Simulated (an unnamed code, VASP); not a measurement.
# Zn16Mo3S6 (MoS2 on Zn): VASP beside the unnamed code, part 2 of 2

Wanted: the spread between two codes on one cell, functional and k mesh.

VASP 6.6.1 and the unnamed code.

So far: The structure; VASP: single point, PBE with D3(BJ).

## Step 3: unnamed code: single point, PBE with D3(BJ)

Level of this step: the unnamed code beside VASP: Kohn-Sham DFT, plane waves, PBE with D3(BJ) (unnamed code).

The unnamed code runs on its default PAW (the set named soft_2) files.

The same cell, functional, mesh and smearing now go to the unnamed code, which takes its cutoff from its data sets.

File input.yaml:

```yaml
crystal:
  lattice:
    - [4.722180469, 2.726352165, 0.0]
    - [-4.722180469, 2.726352165, 0.0]
    - [0.0, 0.0, 30.10854992]
  atoms:
    - { symbol: Zn, position: [0.0, 0.0, 0.265705257] }
    - { symbol: Zn, position: [0.0, 0.5, 0.265705257] }
    - { symbol: Zn, position: [0.5, 0.0, 0.265705257] }
    - { symbol: Zn, position: [0.5, 0.5, 0.265705257] }
    - { symbol: Zn, position: [0.166666667, 0.333333333, 0.346189136] }
    - { symbol: Zn, position: [0.166666667, 0.833333333, 0.346189136] }
    - { symbol: Zn, position: [0.666666667, 0.333333333, 0.346189136] }
    - { symbol: Zn, position: [0.666666667, 0.833333333, 0.346189136] }
    - { symbol: Zn, position: [0.0, 0.0, 0.4220807594] }
    - { symbol: Zn, position: [0.0007062464, 0.4995110028, 0.4218157958] }
    - { symbol: Zn, position: [0.4988047564, 0.9992937536, 0.4218157958] }
    - { symbol: Zn, position: [0.5004889972, 0.5011952436, 0.4218157958] }
    - { symbol: Zn, position: [0.1641714801, 0.3333301229, 0.5002260307] }
    - { symbol: Zn, position: [0.1691586438, 0.8358285199, 0.5002260307] }
    - { symbol: Zn, position: [0.666666667, 0.333333333, 0.4979592551] }
    - { symbol: Zn, position: [0.6666698771, 0.8308413562, 0.5002260307] }
    - { symbol: Mo, position: [0.3335189011, 0.3333298588, 0.6468499294] }
    - { symbol: Mo, position: [0.6666701412, 0.0001890423, 0.6468499294] }
    - { symbol: Mo, position: [0.9998109577, 0.6664810989, 0.6468499294] }
    - { symbol: S, position: [0.3325652459, 0.9992600378, 0.5945235816] }
    - { symbol: S, position: [0.6666947918, 0.6674347541, 0.5945235816] }
    - { symbol: S, position: [0.0007399622, 0.3333052082, 0.5945235816] }
    - { symbol: S, position: [0.3328847738, 0.9995543494, 0.6989261368] }
    - { symbol: S, position: [0.6666695756, 0.6671152262, 0.6989261368] }
    - { symbol: S, position: [0.0004456506, 0.3333304244, 0.6989261368] }
hamiltonian:
  xc: pbe
  pseudopotentials: { kind: paw }
  dispersion: d3bj
kpoints:
  mp_grid: { grid: [9, 9, 1] }
scf:
  occupations: { method: methfessel_paxton, width: 0.1 }
  n_extra_bands: 10
efield:
  axis: 3
  dipole_correction: true
  ramp_width: 0.04
output:
  forces: true
  eigenvalues: true
```

The run is started by

```bash
$ dft run input.yaml --threads 8 --pin off --max-ram 18432MiB --backend cpu --events-out ev --progress --plain --runs-dir out
```

Numbers of over 12 decimals in the logs are rounded to 6 here.

What it wrote:

```text
scf.n_extra_bands = 10 over 135 filled bands (N_el = 270.0): the run solves 145 bands
Engine: dft, aarch64-unknown-linux-gnu
Pseudopotentials: kind: paw
Pseudopotential: Zn, paw, valence charge 12, recommended cutoff 420 eV (normal), Zn.paw
Pseudopotential: Mo, paw, valence charge 14, recommended cutoff 420 eV (normal), Mo.paw
Pseudopotential: S, paw, valence charge 6, recommended cutoff 420 eV (normal), S.paw
Functional definition: PBE
  parameter kappa = 0.804
  parameter beta = 0.066725
  exchange = pbe_x(kappa = kappa, mu = beta*pi^2/3)
  correlation = pbe_c(beta = beta)
Crystal: 25 atoms, lattice volume = 775.255 Å³
Basis set: ecut = 420 eV, 15059 PW (Γ), exchange–correlation on 80×80×432 points (8 copies of the dense FFT grid, shifted against one another)
Bands: 145, of which v1, the nominal top of the filled ones, is band 135 counted from 1 (134 counted from 0)
Symmetry: 3 space group operations
Space group: P3 (ITA 143), of the structure as read, at distance tolerance 9.2e-5 Å
k-points: 15 of 81 (time reversal used)
Non-local potential: Zn, projectors of the file, l = 0: 2, l = 1: 2, l = 2: 3, l = 3: 1
Non-local potential: Mo, projectors of the file, l = 0: 3, l = 1: 2, l = 2: 2, l = 3: 1
Non-local potential: S, projectors of the file, l = 0: 2, l = 1: 2, l = 2: 2
PAW form: soft (Blöchl's): semilocal exchange-correlation on the pseudo side does not see the compensation charge
PAW one-centre angular grid: Zn, 590 points (default); XC on 64 Gauss nodes
PAW one-centre angular grid: Mo, 590 points (default); XC on 64 Gauss nodes
PAW one-centre angular grid: S, 110 points (default); XC on 64 Gauss nodes
Initial density: superposition of atomic densities (neutral atoms: chi_scale 0, normalization atom), corrected by the library's trained network
Initial wavefunctions: pseudopotential atomic-orbital guess
Functional: x = pbe(κ = 0.804, μ = 0.219515), c = pbe(β = 0.066725)
SCF iter   1: F=—  HF=-73400.416023 eV  |F-HF|=—  |Δ(HF+E_count)|=         —  Δρ=3.23e-3  dr2=3.81e-1  ethr=1.77e-3  p=-0.115 e·Å  D=-2.67e-2 V/Å  ΔV_dip=0.80 eV  dr2_dipole=9.11e-3  V_vac-E_F(+/−)=4.97/4.16 eV  ⟨swp⟩=9.1  Hψ=11627  notcnv=0
efield: sawtooth ramp at fractional position 0.9623 (placed from the atoms, in the widest stretch of the axis that holds none; the zero of the levels goes with the place), width 0.0400; the density the first Hamiltonian is built on has a dipole p = -0.115 e·Å; the dipole correction subtracts the counter field D = -2.67e-2 V/Å, which shifts the + side's vacuum level by +0.80 eV against the − side's; the planar-averaged density in the ramp window peaks in size at 2.5e-5 e/Å³
preconditioner: auto → LDOS  [metal: Δε(μ)=0.058 eV  Ē_g=7.816 eV  σ=0.100 eV  W_gap=0.46  n_scr=122 (ndim 8)  ℏωp=20.9 eV  f_vac=0.459  D(μ)=3.86/eV (n_scr^D=8)  β→1.0]
SCF iter   2: F=—  HF=-73400.543634 eV  |F-HF|=—  |Δ(HF+E_count)|=   1.28e-1  S|Δr|=    0.00e0  Δρ=4.41e-3  dr2=1.09e0  ethr=1.41e-4  p=-0.096 e·Å  D=-2.25e-2 V/Å  ΔV_dip=0.68 eV  dr2_dipole=1.32e-1  V_vac-E_F(+/−)=4.91/4.23 eV  ⟨swp⟩=2.9  Hψ=4796  notcnv=0  defer=46
SCF iter   3: F=—  HF=-73400.443394 eV  |F-HF|=—  |Δ(HF+E_count)|=   1.00e-1  S|Δr|=    0.00e0  Δρ=2.18e-3  dr2=2.69e-1  ethr=1.41e-4  p=-0.035 e·Å  D=-8.06e-3 V/Å  ΔV_dip=0.24 eV  dr2_dipole=7.48e-4  V_vac-E_F(+/−)=4.47/4.23 eV  ⟨swp⟩=3.3  Hψ=4269  notcnv=0  defer=46
SCF iter   4: F=—  HF=-73400.419593 eV  |F-HF|=—  |Δ(HF+E_count)|=   2.38e-2  S|Δr|=    0.00e0  Δρ=9.99e-4  dr2=2.34e-2  ethr=9.95e-5  p=-0.067 e·Å  D=-1.57e-2 V/Å  ΔV_dip=0.47 eV  dr2_dipole=5.92e-3  V_vac-E_F(+/−)=4.71/4.24 eV  ⟨swp⟩=2.0  Hψ=2730  notcnv=0  defer=37
SCF iter   5: F=—  HF=-73400.416185 eV  |F-HF|=—  |Δ(HF+E_count)|=   3.41e-3  S|Δr|=    0.00e0  Δρ=1.49e-4  dr2=1.70e-3  ethr=8.68e-6  p=-0.057 e·Å  D=-1.32e-2 V/Å  ΔV_dip=0.40 eV  dr2_dipole=1.01e-3  V_vac-E_F(+/−)=4.65/4.25 eV  ⟨swp⟩=2.1  Hψ=3041  notcnv=0  defer=17
SCF iter   6: F=—  HF=-73400.416008 eV  |F-HF|=—  |Δ(HF+E_count)|=   1.77e-4  S|Δr|=    0.00e0  Δρ=8.18e-5  dr2=1.84e-4  ethr=6.30e-7  p=-0.053 e·Å  D=-1.24e-2 V/Å  ΔV_dip=0.37 eV  dr2_dipole=1.09e-4  V_vac-E_F(+/−)=4.64/4.26 eV  ⟨swp⟩=2.2  Hψ=4072  notcnv=0  defer=11
SCF iter   7: F=—  HF=-73400.415999 eV  |F-HF|=—  |Δ(HF+E_count)|=   8.86e-6  S|Δr|=    0.00e0  Δρ=3.42e-5  dr2=1.75e-5  ethr=6.82e-8  p=-0.052 e·Å  D=-1.22e-2 V/Å  ΔV_dip=0.37 eV  dr2_dipole=8.88e-6  V_vac-E_F(+/−)=4.63/4.27 eV  ⟨swp⟩=2.0  Hψ=3619  notcnv=0  defer=11
SCF iter   8: F=—  HF=-73400.416515 eV  |F-HF|=—  |Δ(HF+E_count)|=   5.16e-4  S|Δr|=    0.00e0  Δρ=1.83e-5  dr2=2.30e-6  ethr=6.50e-9  p=-0.052 e·Å  D=-1.21e-2 V/Å  ΔV_dip=0.37 eV  dr2_dipole=7.68e-7  V_vac-E_F(+/−)=4.63/4.27 eV  ⟨swp⟩=2.1  Hψ=3945  notcnv=0  defer=11
SCF iter   9: F=—  HF=-73400.416516 eV  |F-HF|=—  |Δ(HF+E_count)|=   1.18e-6  S|Δr|=    0.00e0  Δρ=5.62e-6  dr2=2.53e-7  ethr=8.51e-10  p=-0.052 e·Å  D=-1.21e-2 V/Å  ΔV_dip=0.36 eV  dr2_dipole=2.35e-8  V_vac-E_F(+/−)=4.63/4.27 eV  ⟨swp⟩=2.6  Hψ=4061  notcnv=0  defer=11
SCF iter  10: F=-73400.416516 eV  HF=-73400.416516 eV  |F-HF|=1.50e-8  |Δ(HF+E_count)|=   1.07e-7  S|Δr|=    0.00e0  Δρ=1.74e-6  dr2=2.62e-8  ethr=3.70e-11  p=-0.052 e·Å  D=-1.21e-2 V/Å  ΔV_dip=0.36 eV  dr2_dipole=3.36e-11  V_vac-E_F(+/−)=4.63/4.27 eV  ⟨swp⟩=13.9  Hψ=14085  notcnv=0
SCF 1 converged in 10 iterations: F = -73400.416516 eV  dr2 = 2.62e-8
  greatest PAW one-centre occupation: 0.998 electrons in one spin orbital (limit 2), on the Mo atom at site 18 (counted from 0), in its partial waves of l = 0
SCF converged after 10 iterations
Stability not checked: this state was not tested for a lower state beside it, because cold or Methfessel-Paxton smearing, or corrected tetrahedra, fill the levels in a way that the test cannot read (fill_not_monotonic; see scf.lower_state_search)
Free energy (F): -73400.416516 eV
Harris-Foulkes:  -73400.416516 eV  (|F-HF|=1.50e-8)
Internal energy: -73400.411440 eV  (E = F + TS)
E sigma→0 (E₀):  -73400.415247 eV
Entropy (-TS):   -0.005076 eV (-0.203 meV/atom)
Fermi energy:    3.723672 eV
Dipole field:    D = -0.012092 V/Å  (p = -0.051808 e·Å, saw-weighted, corrected)
Work function:   Φ+ = 4.6319 eV   Φ− = 4.2678 eV
Levels:          The Fermi level and band energies are counted from a zero that moves with the ramp; work functions are not
--- Per-component energies (eV) ---
  E_band       = -1667.285057
  E_kinetic    = 4060.319233
  E_local      = -365786.878510  (includes V_loc(G=0)·N_el)
  E_nonlocal   = 10371.070530
  E_hartree    = 179238.882350
  E_xc         = -3334.203850
  E_vxc        = -2050.321805  (∫ρ·V_xc dr)
  E_paw        = -42406.538604  (= ΣΔE_a)
  E_vpaw       = -6736.997744  (= ΣTr[D̂ρ^β])
  E_aug_tail   = -0.005522  (compensation charges beyond the density's cutoff)
  E_efield     = 0.000313  (sawtooth field / dipole correction)
  E_vefield    = -2.245963  (∫n·V_field dr)
  E_ewald      = 144465.921483
  E_disp       = -8.978863  (pairwise vdW)
  E_smearing   = -0.005076  (= −TS)
  E_closure    = 0.000000  (closes the sum)
  Σ components = -73400.416516   (vs F -73400.416516, Δ=0.00e0)
--- Forces (eV/Å), atoms counted from 1 ---
  atom   1  Zn    -0.00000000     0.00000000     0.10492849
  atom   2  Zn     0.00101609     0.00468092     0.10448719
  atom   3  Zn     0.00354575    -0.00322042     0.10448719
  atom   4  Zn    -0.00456184    -0.00146050     0.10448719
  atom   5  Zn     0.00683562    -0.00473344    -0.14309396
  atom   6  Zn    -0.00751709    -0.00355310    -0.14309396
  atom   7  Zn     0.00000000    -0.00000000    -0.15164464
  atom   8  Zn     0.00068147     0.00828654    -0.14309396
  atom   9  Zn    -0.00000000     0.00000000     0.01969850
  atom  10  Zn     0.00490652     0.00470574     0.01854571
  atom  11  Zn     0.00162203    -0.00660204     0.01854571
  atom  12  Zn    -0.00652855     0.00189630     0.01854571
  atom  13  Zn     0.00079839     0.00537202     0.01449825
  atom  14  Zn     0.00425311    -0.00337744     0.01449825
  atom  15  Zn     0.00000000    -0.00000000    -0.00252703
  atom  16  Zn    -0.00505150    -0.00199458     0.01449825
  atom  17  Mo    -0.00658737    -0.00469346    -0.01191043
  atom  18  Mo     0.00735834    -0.00335810    -0.01191043
  atom  19  Mo    -0.00077098     0.00805156    -0.01191043
  atom  20  S     -0.00180220    -0.00223502     0.01079491
  atom  21  S     -0.00103448     0.00267826     0.01079491
  atom  22  S      0.00283668    -0.00044324     0.01079491
  atom  23  S     -0.00022787     0.01485296     0.01653946
  atom  24  S      0.01297697    -0.00722913     0.01653946
  atom  25  S     -0.01274910    -0.00762382     0.01653946
  max |Σ_I F_I| component: 3.87e-5 eV/Å
--- Band table (eV; the first three rows and the last of 15) ---
  k-point 0: bands = [... 131 lower, 2.3115, 2.3115, 2.3634, 2.4603, 2.9026, 4.1057, 4.1803, 4.1803, ... 6 higher]
  k-point 1: bands = [... 131 lower, 2.3242, 2.6024, 2.6338, 2.8131, 2.9099, 4.0201, 4.0693, 4.2977, ... 6 higher]
  k-point 2: bands = [... 131 lower, 2.6246, 2.9337, 3.0974, 3.1198, 3.1745, 4.5207, 4.5751, 4.5893, ... 6 higher]
  k-point 14: bands = [... 131 lower, 3.5031, 3.5573, 3.8862, 4.2667, 4.2684, 4.2834, 4.6339, 4.6709, ... 6 higher]
```

Elapsed: 61 s, on 8 threads of Arm Neoverse N1, shared host; peak memory 4.6 GiB; 8 min of CPU time.

Reading the cycles: dr2 is the Hartree energy of the density residual (eV), the measure of convergence; HF is the Harris–Foulkes estimate of the energy, which meets the free energy F at convergence.

## Step 4: Side by side

Known differences besides the potentials themselves: the cutoff is 420 eV in the unnamed code and 330 eV in VASP (PREC = Normal). Total energies have different zeros and are not compared.

Both answers:

| quantity | unnamed code | VASP | difference |
| --- | --- | --- | --- |
| work function, lower of the two faces (eV) | 4.27 | 4.26 | 0.00 |
| work function, higher of the two faces (eV) | 4.63 | 4.61 | +0.02 |

Forces on 10 of the 25 atoms, those with the largest forces and the largest differences (eV/Å; atoms numbered as in POSCAR):

| atom | unnamed code x, y, z | VASP x, y, z |
| --- | --- | --- |
| Zn1 | 0.000, 0.000, 0.105 | 0.000, 0.000, 0.102 |
| Zn2 | 0.001, 0.005, 0.104 | 0.001, 0.005, 0.102 |
| Zn3 | 0.004, -0.003, 0.104 | 0.004, -0.003, 0.102 |
| Zn5 | 0.007, -0.005, -0.143 | 0.007, -0.005, -0.151 |
| Zn6 | -0.008, -0.004, -0.143 | -0.008, -0.004, -0.151 |
| Zn7 | 0.000, 0.000, -0.152 | 0.000, 0.000, -0.159 |
| Zn8 | 0.001, 0.008, -0.143 | 0.001, 0.008, -0.151 |
| Zn15 | 0.000, 0.000, -0.003 | 0.000, 0.000, 0.007 |
| S21 | -0.001, 0.003, 0.011 | 0.000, 0.002, 0.020 |
| S22 | 0.003, 0.000, 0.011 | 0.001, -0.001, 0.020 |

The forces differ by 3.7 meV/Å r.m.s., which is 8.5 % of the r.m.s. force of 0.04 eV/Å (both taken over all components, held atoms included). VASP's log warns that it found no field-free region in the vacuum, so its work functions are uncertain.

## Step 5: What came out

| Property | Result |
| --- | --- |
| r.m.s. force difference (single point, PBE with D3(BJ)) | 3.7 meV/Å |

**Reading.** The r.m.s. force difference is 3.7 meV/Å (single point, PBE with D3(BJ)), within the 12 meV/Å picked in this series as the mark of a large difference. Such differences can come from data sets, numerical settings and the points named under the comparisons, not from the functional's error against experiment.

[Lines on the potential files, build, host, timing and source positions are cut from VASP's logs without a mark.]

[Logs are printed without paths, hosts, clocks, repeated set-up lines and the standing remarks that a program may print on its own settings, such as how far it seeks lower states.]

[Hosts, paths, dates, database ids (printed as entryN), source tags and the programs' standing remarks are cut or masked in the printed files.]
